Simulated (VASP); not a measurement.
A run of VASP 6.6.1 is set up as follows.

INCAR

```
SYSTEM = BCl3
ALGO = Fast
EDIFF = 1E-6
EDIFFG = -0.03
ENCUT = 400
GGA = PE
IBRION = 2
ISIF = 2
ISMEAR = 0
ISYM = 0
IVDW = 12
LASPH = .True.
LCHARG = .False.
LREAL = .False.
LWAVE = .False.
NELM = 80
NSW = 120
PREC = Accurate
SIGMA = 0.01
```

The input KPOINTS:

```
k-points
0
Gamma
  1 1 1
  0 0 0
```

File POSCAR:

```
BCl3
1.0
   13.1339316568      0.0000000000      0.0000000000
    0.0000000000     13.6339316568      0.0000000000
    0.0000000000      0.0000000000     14.1339316568
B Cl
1 3
Selective dynamics
Direct
    0.4999793355      0.5036805274      0.5000060168  F F F
    0.4226026078      0.4147718189      0.4515910575  T T T
    0.5348145414      0.4967243283      0.6173790628  T T T
    0.5426035153      0.5994926083      0.4310238630  T T T
```

Potentials or basis: VASP PAW PBE potentials, release 64 (B, Cl).

Launch:

```bash
$ cat potpaw_PBE.64/B/POTCAR potpaw_PBE.64/Cl/POTCAR > POTCAR
$ mpirun -np 4 vasp_gam > vasp.out
```

Q: What does it give for the dispersion energy per atom?

A: -0.031 eV.

Q: What does it give for the energy gained by relaxing?

A: 4.5 meV/atom.

Q: Estimate the gap between the frontier levels.

A: 4.98 eV.

Final structure:
```
B Cl
1.0
    13.13393    0.00000    0.00000
     0.00000   13.63393    0.00000
     0.00000    0.00000   14.13393
B Cl
1 3
Direct
  0.49998 0.50368 0.50001
  0.42168 0.41371 0.45101
  0.53523 0.49664 0.61878
  0.54311 0.60064 0.43020
```

Expect the measured gap to be larger: semilocal functionals such as PBE lack the derivative discontinuity.

Timing: the PBE+D3(BJ) relaxation behind this (4 atoms in its input) took 42 s of wall time on 4 MPI ranks of AMD EPYC 9R45 (Zen 5). The host was shared with other jobs, which can slow a run.
